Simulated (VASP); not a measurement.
# VSeS in VASP: a series of runs

The runs below take VSeS through single point, with PBE.

Everything below comes from runs of VASP 6.6.1. Logs are shortened: lines on timing, memory, paths and dates and some standing lists are left out, and cuts for length are marked.

**1. The structure**

The cell holds a slab with vacuum, 3 atoms: a = 3.267 Å, b = 3.267 Å, c = 16.060 Å, α = 90.00°, β = 90.00°, γ = 120.00°.

The cell was built by a generator and needn't be a form met in nature.

**2. Single point, PBE, collinear spin, typed start**

The input, INCAR:

```
  PREC = Accurate
  ENCUT = 520
  EDIFF = 1E-6
  ISMEAR = -1
  SIGMA = 0.05
  LREAL = F
  LASPH = T
  NELM = 150
  ALGO = Normal
  ISIF = 2
  LWAVE = F
  LCHARG = T
  ISPIN = 2
  MAGMOM = 2 0 0
  LORBIT = 11
  LMAXMIX = 4
  GGA = PE
  LELF = T
  LVHAR = T
  NBANDS = 24
```

The input, KPOINTS:

```
regular mesh
0
Gamma
  5 5 1
```

The input, POSCAR:

```
VSeS
1.0
    3.2674064113      0.0000000000      0.0000000000
   -1.6337032056      2.8296569567      0.0000000000
    0.0000000000      0.0000000000     16.0600000000
V S Se
1 1 1
Direct
    0.0000000000      0.0000000000      0.5052067367
    0.3333333333      0.6666666667      0.5921267913
    0.6666666667      0.3333333333      0.4026664719
```

Potentials or basis: VASP PAW PBE potentials, release 64 (V_sv, S, Se).

Started as:

```bash
> cat potpaw_PBE.64/V_sv/POTCAR potpaw_PBE.64/S/POTCAR potpaw_PBE.64/Se/POTCAR > POTCAR
> mpirun -np 1 vasp_std > vasp.out
```

OUTCAR:

```text
PREC = Accurate
   ENCUT = 520
   EDIFF = 1E-6
   ISMEAR = -1
   LREAL = F
   LASPH = T
   NELM = 150
   ISIF = 2
   ISPIN = 2
   LORBIT = 11
   GGA = PE

 ion  position               nearest neighbor table
   1  0.000  0.000  0.505-   2 2.35   2 2.35   2 2.35   3 2.50   3 2.50   3 2.50
   2  0.333  0.667  0.592-   1 2.35   1 2.35   1 2.35
   3  0.667  0.333  0.403-   1 2.50   1 2.50   1 2.50

  LATTYP: Found a hexagonal cell.
 ALAT       =     3.2674064113
 C/A-ratio  =     4.9152134685

  Lattice vectors:

 A1 = (   3.2674064113,   0.0000000000,   0.0000000000)
 A2 = (  -1.6337032056,   2.8296569567,   0.0000000000)
 A3 = (   0.0000000000,   0.0000000000,  16.0600000000)

Analysis of symmetry for initial positions (statically):
=====================================================================
 Subroutine PRICEL returns:
 Original cell was already a primitive cell.

 Routine SETGRP: Setting up the symmetry group for a
 hexagonal supercell.

 Subroutine GETGRP returns: Found  6 space group operations
 (whereof  6 operations were pure point group operations)
 out of a pool of 24 trial point group operations.

The static configuration has the point symmetry C_3v.

Analysis of symmetry for dynamics (positions and initial velocities):
=====================================================================
 Subroutine PRICEL returns:
 Original cell was already a primitive cell.

 Routine SETGRP: Setting up the symmetry group for a
 hexagonal supercell.

 Subroutine GETGRP returns: Found  6 space group operations
 (whereof  6 operations were pure point group operations)
 out of a pool of 24 trial point group operations.

The dynamic configuration has the point symmetry C_3v.

Analysis of structural, dynamic, and magnetic symmetry:
=====================================================================
 Subroutine PRICEL returns:
 Original cell was already a primitive cell.

 Routine SETGRP: Setting up the symmetry group for a
 hexagonal supercell.

 Subroutine GETGRP returns: Found  6 space group operations
 (whereof  6 operations were pure point group operations)
 out of a pool of 24 trial point group operations.

The overall configuration has the point symmetry C_3v.

 Subroutine INISYM returns: Found  6 space group operations
 (whereof  6 operations are pure point group operations),
 and found     1 'primitive' translations

----------------------------------------------------------------------------------------

                                     Primitive cell

  volume of cell :     148.4850

  direct lattice vectors                    reciprocal lattice vectors
     3.267406411  0.000000000  0.000000000     0.306053142  0.176699864  0.000000000
    -1.633703206  2.829656957  0.000000000     0.000000000  0.353399728  0.000000000
     0.000000000  0.000000000 16.060000000     0.000000000  0.000000000  0.062266501

  length of vectors
     3.267406411  3.267406411 16.060000000     0.353399728  0.353399728  0.062266501

  position of ions in fractional coordinates (direct lattice)
     0.000000000  0.000000000  0.505206737
     0.333333333  0.666666667  0.592126791
     0.666666667  0.333333333  0.402666472

  ion indices of the primitive-cell ions
   primitive index   ion index
                 1           1
                 2           2
                 3           3

----------------------------------------------------------------------------------------

 KPOINTS: regular mesh

Automatic generation of k-mesh.
 Grid dimensions read from file:
 generate k-points for:    5    5    1

 Generating k-lattice:

  Cartesian coordinates                     Fractional coordinates (reciprocal lattice)
     0.061210628  0.035339973  0.000000000     0.200000000  0.000000000  0.000000000
     0.000000000  0.070679946  0.000000000     0.000000000  0.200000000  0.000000000
     0.000000000  0.000000000  0.062266501     0.000000000  0.000000000  1.000000000

  Length of vectors
     0.070679946  0.070679946  0.062266501

  Shift w.r.t. Gamma in fractional coordinates (k-lattice)
     0.000000000  0.000000000  0.000000000

 Subroutine IBZKPT returns following result:
 ===========================================

 Found      5 irreducible k-points:

 Following reciprocal coordinates:
            Coordinates               Weight
  0.000000  0.000000  0.000000      1.000000
  0.200000  0.000000  0.000000      6.000000
  0.400000  0.000000  0.000000      6.000000
  0.200000  0.200000  0.000000      6.000000
  0.400000  0.200000  0.000000      6.000000
   k-points           NKPTS =      5   k-points in BZ     NKDIM =      5   number of bands    NBANDS=     24
   number of dos      NEDOS =    301   number of ions     NIONS =      3
   total plane-waves  NPLWV =  69120
   dimension x,y,z NGX =    24 NGY =   24 NGZ =  120
   dimension x,y,z NGXF=    48 NGYF=   48 NGZF=  240
   ions per type =               1   1   1
   NGX,Y,Z   is equivalent  to a cutoff of  12.21, 12.21, 12.42 a.u.
   NGXF,Y,Z  is equivalent  to a cutoff of  24.42, 24.42, 24.84 a.u.
 SYSTEM =  unknown system
   PREC   = accura    normal or accurate (medium, high low for compatibility)
   ISTART =      0    job   : 0-new  1-cont  2-samecut
   ICHARG =      2    charge: 1-file 2-atom 10-const
   ISPIN  =      2    spin polarized calculation?
   LNONCOLLINEAR =      F non collinear calculations
   LSORBIT =      F    spin-orbit coupling
   LASPH  =      T    aspherical Exc in radial PAW
   ENCUT  =  520.0 eV  38.22 Ry    6.18 a.u.   6.08  6.08 29.86*2*pi/ulx,y,z
   NELM   =    150;   NELMIN=  2; NELMDL= -5     # of ELM steps
   EDIFF  = 0.1E-05   stopping-criterion for ELM
   LREAL  =      F    real-space projection
   EDIFFG = 0.1E-04   stopping-criterion for IOM
   NSW    =      0    number of steps for IOM
   IBRION =     -1    ionic relax: 0-MD 1-quasi-New 2-CG
   NFREE  =      0    steps in history (QN), initial steepest desc. (CG)
   ISIF   =      2    stress and relaxation
   ISYM   =      2    0-nonsym 1-usesym 2-fastsym
   POTIM  = 0.5000    time-step for ionic-motion
   TEBEG  =    0.0;   TEEND  =   0.0 temperature during run
   PSTRESS=    0.0 pullay stress
   NELECT =      25.0000    total number of electrons
   NUPDOWN=      -1.0000    fix difference up-down
   EMIN   =  10.00;   EMAX   =-10.00  energy-range for DOS
   EFERMI =   0.00;   METHOD = LEGACY
   ISMEAR =    -1;   SIGMA  =   0.05  broadening in eV -4-tet -1-fermi 0-gaus
   EFERMI_NEDOS =   21; number of points for ismear=-14 and -15
   IALGO  =     38    algorithm
   IMIX   =      4    mixing-type and parameters
     AMIX     =   0.40;   BMIX     =  1.00
     AMIX_MAG =   1.60;   BMIX_MAG =  1.00
  volume/ion in A,a.u.               =      49.49       334.01
  Fermi-wavevector in a.u.,A,eV,Ry     =   0.903984  1.708282 11.118501  0.817187
  Thomas-Fermi vector in A             =   2.027376
   LORBIT       =     11    0 simple, 1 ext, 2 COOP (PROOUT), +10 PAW based schemes
   GGA     = PE    functional components
   LHFCALC =     F    Hartree Fock is set to
   AEXX    =    0.0000 exact exchange contribution
   IVDW    =     0    specifies the selected vdW correction
   LEPSILON=     F    determine dielectric tensor
   LRPA    =     F    only Hartree local field effects (RPA)
 spin polarized calculation
  energy-cutoff  :      520.00
  volume of cell :      148.48
 maximum number of plane-waves:      4026
   NGX = 13   NGY = 13   NGZ = 59

 number of electron      24.9999995 magnetization       0.6600889

 Free energy of the ion-electron system (eV)
  ---------------------------------------------------
  ext. energy  EPLUGINS =         0.00000000
  ---------------------------------------------------
  free energy    TOTEN  =       -18.97359080 eV

  energy without entropy =      -18.96052945  energy(sigma->0) =      -18.96706013

 E-fermi :  -1.0069     XC(G=0):  -4.5707

 val. band max:       -1.1103267765   @ k =   0.0000   0.0000   0.0000
 cond. band min:      -0.9772198718   @ k =   0.4000   0.2000   0.0000
 fundamental gap:      0.1331069048
 Fermi energy:        -1.0068627707

 spin component 1

 k-point     1 :       0.0000    0.0000    0.0000
  band No.  band energies     occupation
      1     -66.1167      1.00000
      2     -39.9425      1.00000
      3     -39.9425      1.00000
      4     -39.9010      1.00000
      5     -15.4932      1.00000
      6     -14.3322      1.00000
[... 16 lines left out ...]
     23       7.3035      0.00000
     24       8.9854      0.00000
[... 84 lines left out ...]
      1     -66.1054      1.00000
      2     -40.0362      1.00000
      3     -39.9907      1.00000
      4     -39.8789      1.00000
      5     -13.4117      1.00000
      6     -13.2698      1.00000
[... 16 lines left out ...]
     23       8.8969      0.00000
     24       8.9480      0.00000
 Fermi energy:        -1.0068627707

 spin component 2

 k-point     1 :       0.0000    0.0000    0.0000
  band No.  band energies     occupation
      1     -65.4199      1.00000
      2     -39.2653      1.00000
      3     -39.2653      1.00000
      4     -39.1855      1.00000
      5     -15.5185      1.00000
      6     -14.3598      1.00000
[... 16 lines left out ...]
     23       7.3485      0.00000
     24       9.0603      0.00000
[... 85 lines left out ...]
      2     -39.3624      1.00000
      3     -39.3151      1.00000
      4     -39.1620      1.00000
      5     -13.4710      1.00000
      6     -13.2891      1.00000
[... 16 lines left out ...]
     23       8.9399      0.00000
     24       8.9782      0.00000

------------------------ aborting loop because EDIFF is reached ----------------------------------------

  FORCE on cell =-STRESS in cart. coord.  units (eV):
  Direction    XX          YY          ZZ          XY          YZ          ZX
  --------------------------------------------------------------------------------------
  -------------------------------------------------------------------------------------
  Total        0.0125346      0.0125346      0.0421850      0.0000000      0.0000000     -0.0000000
  in kB        0.1352505      0.1352505      0.4551836      0.0000000      0.0000000     -0.0000000
  external PRESSURE =       0.2418949 kB  Pullay stress =       0.0000000 kB

 VOLUME and BASIS-vectors are now :
 -----------------------------------------------------------------------------
  energy-cutoff  :      520.00
  volume of cell :      148.48
      direct lattice vectors                 reciprocal lattice vectors
     3.267406411  0.000000000  0.000000000     0.306053142  0.176699864  0.000000000
    -1.633703206  2.829656957  0.000000000     0.000000000  0.353399728  0.000000000
     0.000000000  0.000000000 16.060000000     0.000000000  0.000000000  0.062266501

 POSITION                                       TOTAL-FORCE (eV/Angst)
 -----------------------------------------------------------------------------------
      0.00000      0.00000      8.11362        -0.000000     -0.000000      0.016470
     -0.00000      1.88644      9.50956         0.000000     -0.000000      0.009094
      1.63370      0.94322      6.46682        -0.000000      0.000000     -0.025564
 -----------------------------------------------------------------------------------
    total drift:                               -0.000000     -0.000000      0.000821

  FREE ENERGIE OF THE ION-ELECTRON SYSTEM (eV)
  ---------------------------------------------------
  free  energy   TOTEN  =       -18.9735908025 eV

  energy  without entropy=      -18.9605294498  energy(sigma->0) =      -18.96706013

 total charge

# of ion       s       p       d       tot
------------------------------------------
    1        2.247   6.230   3.025  11.502
    2        1.361   2.345   0.000   3.707
    3        1.485   2.303   0.049   3.836
--------------------------------------------------
tot          5.092  10.878   3.074  19.044

 magnetization (x)

# of ion       s       p       d       tot
------------------------------------------
    1        0.010   0.005   0.678   0.693
    2       -0.001  -0.027   0.000  -0.028
    3       -0.002  -0.062   0.003  -0.061
--------------------------------------------------
tot          0.007  -0.084   0.681   0.604
```

Run time: 43 s. Hardware: 1 thread of AMD EPYC 9R45 (Zen 5), shared host; peak memory 0.27 GiB.

What came out:

```
Free energy                                           : -18.9736 eV
Largest force                                         : 0.026 eV/Å
Band gap on the k mesh                                : none (metal or under the smearing width)
Net moment                                            : 0.66 μB per cell
Site moments                                          : V +0.69; S -0.03; Se -0.06 μB
Valence electrons inside the program's atomic spheres : V 11.50; S 3.71; Se 3.84
```

Forces on the atoms (eV/Å):
```
V    0.000  0.000  0.016
S    0.000  0.000  0.009
Se   0.000  0.000 -0.026
```

Levels at points of the mesh, in eV from the Fermi level:
Spin up:
```tsv
k point	band 11	band 12	band 13	band 14	band 15	band 16
(0.00, 0.00, 0.00)	-0.47	-0.47	-0.10	0.72	0.72	3.24
```
Spin down:
```
           k point  band 10  band 11  band 12  band 13  band 14  band 15
(0.00, 0.00, 0.00)    -2.22     0.23     0.23     0.53     0.67     0.67
```

Caveat: the k mesh is coarse (spacing up to 0.44 Å⁻¹), so the values aren't converged. With open d or f shells a metallic result of PBE can be an artefact of self-interaction; +U or a hybrid may open a gap.

**3. Single point, PBE, collinear spin, typed start**

This run uses another cell than the first one, of 61.52 Å³/atom, 1.243 times its volume.

INCAR is that of step 2.

The input, KPOINTS:

```
Automatic mesh
0
Gamma
  5 5 1
```

The input, POSCAR:

```
VSeS
1.0
    3.6426600000      0.0000000000      0.0000000000
   -1.8213300000      3.1546360000      0.0000000000
    0.0000000000      0.0000000000     16.0600000000
V S Se
1 1 1
Direct
    0.0000000000      0.0000000000      0.5051933200
    0.3333333300      0.6666666700      0.5925844300
    0.6666666700      0.3333333300      0.4022222500
```

Potentials or basis: VASP PAW PBE potentials, release 64 (V_sv, S, Se).

Started as:

```bash
> cat potpaw_PBE.64/V_sv/POTCAR potpaw_PBE.64/S/POTCAR potpaw_PBE.64/Se/POTCAR > POTCAR
> mpirun -np 1 vasp_std > vasp.out
```

Wall time 76 s (1 thread of AMD EPYC 9R45 (Zen 5), shared host); peak memory 0.34 GiB.

The run converged. Its results:

```yaml
Free_energy: -18.2915 eV
Largest_force: 1.555 eV/Å
Band_gap_on_the_k_mesh: none (metal or under the smearing width)
Net_moment: 1.13 μB per cell
Site_moments: V +1.41; S -0.13; Se -0.18 μB
Valence_electrons_inside_the_program's_atomic_spheres: V 11.18; S 3.64; Se 3.75
```

Forces on the atoms (eV/Å):
```
V    0.000  0.000  0.394
S    0.000  0.000 -1.555
Se   0.000  0.000  1.161
```

Levels at points of the mesh, in eV from the Fermi level:
Spin up:
```tsv
k point	band 10	band 11	band 12	band 13	band 14	band 15	band 16	band 17
(0.00, 0.00, 0.00)	-1.11	-0.60	-0.60	0.00	0.28	0.28	2.47	2.47
```
Spin down:
| k point | band 10 | band 11 | band 12 | band 13 | band 14 | band 15 |
| --- | --- | --- | --- | --- | --- | --- |
| (0.00, 0.00, 0.00) | -1.20 | 0.08 | 0.08 | 0.91 | 0.91 | 1.31 |

Caveat: the k mesh is coarse (spacing up to 0.40 Å⁻¹), so the values aren't converged.
